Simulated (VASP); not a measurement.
# FeO (rocksalt prototype) in VASP: settings compared, part 2 of 2

VASP 6.6.1. The steps go on from the part before.

### 4 Relaxation of cell and atoms, PBEsol+U, collinear spin, ferromagnetic start

INCAR reads:

```
ALGO     = Normal         # electronic algorithm
EDIFF    = 1E-6           # SCF threshold, eV
EDIFFG   = -0.01          # ionic threshold
ENCUT    = 600            # plane-wave cutoff, eV
GGA      = PS             # functional
IBRION   = 2              # ionic algorithm
ISIF     = 3              # what is computed and relaxed
ISMEAR   = -1             # smearing method
ISPIN    = 2              # spin polarisation
LASPH    = True           # aspherical terms in the spheres
LCHARG   = False          # write CHGCAR
LDAU     = True           # DFT+U
LDAUJ    = 0 0          
LDAUL    = 2 -1           # shell
LDAUPRINT= 1            
LDAUTYPE = 2            
LDAUU    = 4.5 0          # U, eV
LMAXMIX  = 4              # l up to which the mixer works
LORBIT   = 11             # projections on sites
LREAL    = False          # projectors in reciprocal space
LWAVE    = False          # write WAVECAR
MAGMOM   = 4 0            # initial moments
NELM     = 150            # most SCF steps
NSW      = 60             # ionic steps
PREC     = Accurate       # precision mode
SIGMA    = 0.05           # smearing width, eV
```

KPOINTS reads:

```
k-points
0
Gamma
  9 9 9
```

POSCAR reads:

```
FeO
1.0
    0.0000000000      2.1800000000      2.1800000000
    2.1800000000      0.0000000000      2.1800000000
    2.1800000000      2.1800000000      0.0000000000
Fe O
1 1
Direct
    0.0000000000      0.0000000000      0.0000000000
    0.5000000000      0.5000000000      0.5000000000
```

Launch:

```sh
> cat potpaw_PBE.64/Fe/POTCAR potpaw_PBE.64/O/POTCAR > POTCAR
> mpirun -np 1 vasp_std > vasp.out
```

It took 58 s on 1 thread of AMD EPYC 7R13 (Zen 3), shared host; peak memory 0.15 GiB.

Results (log left out):

| Property | Result |
| --- | --- |
| Free energy | -13.6676 eV |
| Relaxed volume | 9.54 Å³/atom |
| Relaxed cell | a = 3.000 Å, b = 3.000 Å, c = 3.000 Å, α = 60.00°, β = 60.00°, γ = 60.00° |
| Space group after relaxing (to 0.05 Å) | Fm-3m (No. 225) |
| Energy gained by relaxing | 38.6 meV/atom |
| Ionic steps | 3 |
| Pressure after relaxing | 0.0 GPa |
| Band gap on the k mesh | zero (filled and empty bands overlap) |
| Net moment | 4.00 μB per cell |
| Site moments | Fe +3.83; O +0.21 μB |
| Valence electrons inside the program's atomic spheres | Fe 6.84; O 5.01 |

Step by step:
| step | energy change (eV) | largest force (eV/Å) | pressure (GPa) | volume (Å³) |
| --- | --- | --- | --- | --- |
| 1 | 0.0000 | 0.0000 | -14.00 | 20.72 |
| 2 | -0.0436 | 0.0000 | 11.75 | 18.12 |
| 3 | -0.0773 | 0.0000 | -0.03 | 19.09 |

Final structure:
```cif
data_structure
_symmetry_space_group_name_H-M 'P 1'
_symmetry_Int_Tables_number 1
_cell_length_a 2.9997
_cell_length_b 2.9997
_cell_length_c 2.9997
_cell_angle_alpha 60.000
_cell_angle_beta 60.000
_cell_angle_gamma 60.000
_cell_volume 19.09
loop_
_atom_site_label
_atom_site_type_symbol
_atom_site_fract_x
_atom_site_fract_y
_atom_site_fract_z
_atom_site_occupancy
Fe1 Fe 0.00000 0.00000 0.00000 1
O1 O 0.50000 0.50000 0.50000 1
```

Levels at points of the mesh, in eV from the Fermi level:
Spin up:
```
           k point  band 5  band 6  band 7  band 8  band 9  band 10  band 11  band 12  band 13
(0.00, 0.00, 0.00)   -6.75   -6.75   -4.30   -4.30   -4.30    -0.19    14.95    15.09    15.09
```
Spin down:
```
           k point  band 2  band 3  band 4  band 5  band 6  band 7  band 8  band 9
(0.00, 0.00, 0.00)   -3.88   -3.88   -3.88   -0.77   -0.77   -0.77    0.54    1.05
```

Eigenvalues of the final occupation matrices:
```csv
site,spin,trace,eigenvalues
site 1 d,1,4.97,0.97 0.97 0.97 1.03 1.03
site 1 d,2,1.18,0.12 0.12 0.31 0.31 0.31
```

Caveat: the PAW data sets were made with another functional, which shifts forces and pressure a little; a cell with one magnetic atom can't hold antiferromagnetic order, which such compounds often take. The state reached can hang on the start; a lower one may exist.

### 5 Single point, LDA+U, collinear spin, ferrimagnetic start

INCAR reads:

```
PREC = Accurate
ENCUT = 520
EDIFF = 1E-6
ISMEAR = -1
SIGMA = 0.05
LREAL = F
LASPH = T
NELM = 150
ALGO = Normal
ISIF = 2
LWAVE = F
LCHARG = F
ISPIN = 2
MAGMOM = 3.73 3.73 -3.6 0.01 0.01 0.33
LORBIT = 11
LMAXMIX = 4
LDAU = T
LDAUTYPE = 2
LDAUL = 2 -1
LDAUU = 0.9 0
LDAUJ = 0 0
LDAUPRINT = 1
GGA = CA
NBANDS = 34
```

KPOINTS reads:

```
regular mesh
0
Gamma
  10 10 4
```

POSCAR reads:

```
FeO
1.0
    0.0000000000      2.2072425370     -2.2072425370
    2.2072425370     -2.2072425370      0.0000000000
   -4.2262381100     -4.2262381100     -4.2262381100
Fe O
3 3
Direct
    0.6666666670      0.3333333330      0.6666666670
    0.3333333330      0.6666666670      0.3333333330
    0.0000000000      0.0000000000      0.0000000000
    0.6666666670      0.3333333330      0.1666666670
    0.3333333330      0.6666666670      0.8333333330
    0.0000000000      0.0000000000      0.5000000000
```

Potentials or basis: VASP PAW LDA potentials, release 64 (Fe, O).

Launch:

```sh
> cat potpaw_LDA.64/Fe/POTCAR potpaw_LDA.64/O/POTCAR > POTCAR
> mpirun -np 1 vasp_std > vasp.out
```

It took 3.5 min on 1 thread of AMD EPYC 7R13 (Zen 3), shared host; peak memory 0.23 GiB.

Results (log left out):

```yaml
Free_energy: -47.4589 eV
Pressure: -20.4 GPa
Largest_force: 0.861 eV/Å
Net_moment: 4.05 μB per cell
Site_moments: Fe +3.55, -3.42; O +0.01, +0.28 μB
Valence_electrons_inside_the_program's_atomic_spheres: Fe 6.73, 6.75; O 4.93, 4.94
```

Forces in eV/Å, atoms in the order of the input:
```
Fe   0.497  0.497  0.497
Fe  -0.497 -0.497 -0.497
Fe   0.000  0.000  0.000
O    0.053  0.053  0.053
O   -0.053 -0.053 -0.053
O    0.000  0.000  0.000
```

Stress tensor (GPa, compression positive):
```
-20.39   2.73   2.73
  2.73 -20.39   2.73
  2.73   2.73 -20.39
```

Levels at points of the mesh, in eV from the Fermi level:
Spin up:
```
           k point  band 21  band 22  band 23  band 24  band 25  band 26
(0.00, 0.00, 0.00)    -0.97    -0.97    -0.20    -0.20     0.03     0.19
(0.50, 0.00, 0.00)    -1.33    -1.10    -0.50     0.49     0.66     1.66
(0.00, 0.00, 0.50)    -1.33    -1.33    -0.19    -0.19     0.12     1.62
(0.50, 0.00, 0.50)    -1.31    -1.31    -0.46     0.49     0.67     1.77
```
Spin down:
| k point | band 17 | band 18 | band 19 | band 20 | band 21 | band 22 |
| --- | --- | --- | --- | --- | --- | --- |
| (0.00, 0.00, 0.00) | -1.99 | -0.48 | -0.48 | -0.36 | 0.04 | 0.07 |
| (0.50, 0.00, 0.00) | -1.75 | -1.02 | -0.10 | 0.32 | 0.42 | 0.55 |
| (0.00, 0.00, 0.50) | -1.62 | -0.53 | -0.53 | -0.50 | 0.12 | 0.12 |
| (0.50, 0.00, 0.50) | -1.68 | -1.27 | 0.06 | 0.33 | 0.43 | 0.54 |

Eigenvalues of the final occupation matrices:
```tsv
site	spin	trace	eigenvalues
site 1 d	1	4.82	0.95 0.95 0.95 0.98 0.98
site 1 d	2	1.30	0.17 0.17 0.32 0.32 0.33
site 2 d	1	4.82	0.95 0.95 0.95 0.98 0.98
site 2 d	2	1.30	0.17 0.17 0.32 0.32 0.33
site 3 d	1	1.37	0.17 0.17 0.21 0.41 0.41
site 3 d	2	4.78	0.94 0.94 0.95 0.97 0.97
```

### 6 Single point, LDA+U, collinear spin, ferromagnetic start

INCAR reads:

```
SYSTEM = FeO
PREC = Accurate
ENCUT = 520
EDIFF = 1E-6
ISMEAR = -1
SIGMA = 0.05
LREAL = .FALSE.
LASPH = .TRUE.
NELM = 150
ALGO = Normal
ISIF = 2
LWAVE = .FALSE.
LCHARG = .FALSE.
ISPIN = 2
MAGMOM = 3.85 3.85 3.85 0.21 0.21 0.21
LORBIT = 11
LMAXMIX = 4
LDAU = .TRUE.
LDAUTYPE = 2
LDAUL = 2 -1
LDAUU = 5.4 0
LDAUJ = 0 0
LDAUPRINT = 1
NBANDS = 34
```

KPOINTS reads:

```
Automatic mesh
0
G
  10 10 4
  0 0 0
```

POSCAR is that of step 5.

Potentials or basis: VASP PAW LDA potentials, release 64 (Fe, O).

Launch:

```sh
> cat potpaw_LDA.64/Fe/POTCAR potpaw_LDA.64/O/POTCAR > POTCAR
> mpirun -np 1 vasp_std > vasp.out
```

Wall time 4.2 min (1 thread of AMD EPYC 7R13 (Zen 3), shared host); peak memory 0.23 GiB.

It converged, with:

| Property | Result |
| --- | --- |
| Free energy | -41.0546 eV |
| Pressure | -20.2 GPa |
| Band gap on the k mesh | zero (filled and empty bands overlap) |
| Net moment | 12.01 μB per cell |
| Site moments | Fe +3.85; O +0.18 μB |
| Valence electrons inside the program's atomic spheres | Fe 6.73; O 4.96 |

Stress tensor (GPa, compression positive):
```
-20.24   1.50   1.50
  1.50 -20.24   1.50
  1.50   1.50 -20.24
```

Levels at points of the mesh, in eV from the Fermi level:
Spin up:
```
           k point  band 25  band 26  band 27  band 28  band 29  band 30
(0.00, 0.00, 0.00)    -2.51    -2.51    -2.51    -0.51     2.89     2.89
(0.50, 0.00, 0.00)    -3.07    -2.73    -2.73     4.33     4.67     4.67
(0.00, 0.00, 0.50)    -3.44    -2.12    -2.12     1.11     1.11     3.19
(0.50, 0.00, 0.50)    -4.17    -2.13    -2.10     3.48     5.00     5.00
```
Spin down:
| k point | band 13 | band 14 | band 15 | band 16 | band 17 | band 18 |
| --- | --- | --- | --- | --- | --- | --- |
| (0.00, 0.00, 0.00) | -0.78 | -0.78 | -0.59 | 0.05 | 0.05 | 0.16 |
| (0.50, 0.00, 0.00) | -2.06 | -0.03 | -0.03 | 0.43 | 0.43 | 0.47 |
| (0.00, 0.00, 0.50) | -0.48 | -0.48 | -0.46 | -0.46 | -0.46 | -0.46 |
| (0.50, 0.00, 0.50) | -1.24 | -1.24 | 0.33 | 0.37 | 0.64 | 0.65 |

Eigenvalues of the final occupation matrices:
```csv
site,spin,trace,eigenvalues
site 1 d,1,4.96,0.97 0.97 0.97 1.02 1.02
site 1 d,2,1.14,0.10 0.10 0.31 0.31 0.31
site 2 d,1,4.96,0.97 0.97 0.97 1.02 1.02
site 2 d,2,1.14,0.10 0.10 0.31 0.31 0.31
site 3 d,1,4.96,0.97 0.97 0.97 1.02 1.02
site 3 d,2,1.14,0.10 0.10 0.31 0.31 0.31
```

Caveat: only a ferromagnetic start was run, and an antiferromagnetic order may lie lower in energy. The state reached can hang on the start; a lower one may exist.

### 7 The runs side by side

```csv
task,level,potentials or basis,spin,U,cell,k mesh,cutoff (eV),gap on the mesh (eV),pressure (GPa),moment (μB)
single point,LDA+U,"VASP PAW LDA potentials, release 64 (Fe, O)","collinear, ferromagnetic start",Fe d U = 7.2 eV,"a = 3.122, b = 3.122, c = 7.320 Å, angles 90.0, 90.0, 120.0°, 6 atoms",10 × 10 × 4,520,none,-18.6,12.00
single point,PBEsol+U,"VASP PAW PBE potentials, release 64 (Fe, O)","collinear, ferromagnetic start",Fe d U = 4.5 eV,"a = 3.033 Å, angles 61.9°, 2 atoms",9 × 9 × 9,520,none,-13.0,4.00
relaxation of cell and atoms,PBEsol+U,"VASP PAW PBE potentials, release 64 (Fe, O)","collinear, ferromagnetic start",Fe d U = 4.5 eV,"relaxed from a = 3.083 Å, angles 60.0°, 2 atoms",9 × 9 × 9,600,none,0.0,4.00
single point,LDA+U,"VASP PAW LDA potentials, release 64 (Fe, O)","collinear, ferrimagnetic start",Fe d U = 0.9 eV,"a = 3.122, b = 3.122, c = 7.320 Å, angles 90.0, 90.0, 120.0°, 6 atoms",10 × 10 × 4,520,none,-20.4,4.05
single point,LDA+U,"VASP PAW LDA potentials, release 64 (Fe, O)","collinear, ferromagnetic start",Fe d U = 5.4 eV,"a = 3.122, b = 3.122, c = 7.320 Å, angles 90.0, 90.0, 120.0°, 6 atoms",10 × 10 × 4,520,none,-20.2,12.01
```

Alike in all rows: smearing fermi-dirac 0.05 eV.

Caveats: the PAW data sets were made with another functional, which shifts forces and pressure a little (some runs); a cell with one magnetic atom can't hold antiferromagnetic order, which such compounds often take (some runs).

Total energies depend on the potentials used, so only differences within one code and one set of settings carry meaning.
